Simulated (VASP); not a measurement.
A cell of LiI (rock salt) near equilibrium:

```
LiI
1.0
    0.00000     3.01000     3.01000
    3.01000     0.00000     3.01000
    3.01000     3.01000     0.00000
Li I
1 1
Cartesian
  0.00000   0.00000   0.00000
  3.01000   3.01000   3.01000
```

Level of theory: PBE GGA, VASP's PBE PAW potentials (set 64) (plane waves; VASP).

Unless said otherwise, spin-orbit coupling is left out, though it shifts the bands of the heavy elements here.

| run | ΔE (meV/atom) | σxx | σyy | σzz | largest shear component, with its sign (GPa) | largest force (eV/Å) | gap (eV) |
|---|---|---|---|---|---|---|---|
| as it is | 0.0 | -0.04 | -0.04 | -0.04 | 0.00 | 0.000 | 4.26 |
| after one change | 0.7 | 0.50 | 0.16 | 0.16 | 0.00 | 0.000 | 4.30 |
Stress is in GPa, positive when the cell is compressed; gaps are those on the k-mesh, and 0.00 means metallic.

Q: Name the change that produced these shifts.
(A) isotropic strain of +2.0 %
(B) uniaxial strain of -1.5 % along x
(C) atom 1 (Li) moved by 0.075 Å along y
(D) atom 1 (Li) moved by -0.050 Å along y

A: B, uniaxial strain of -1.5 % along x

The compound is LiI in the rock salt structure. The cell was not relaxed at this level.
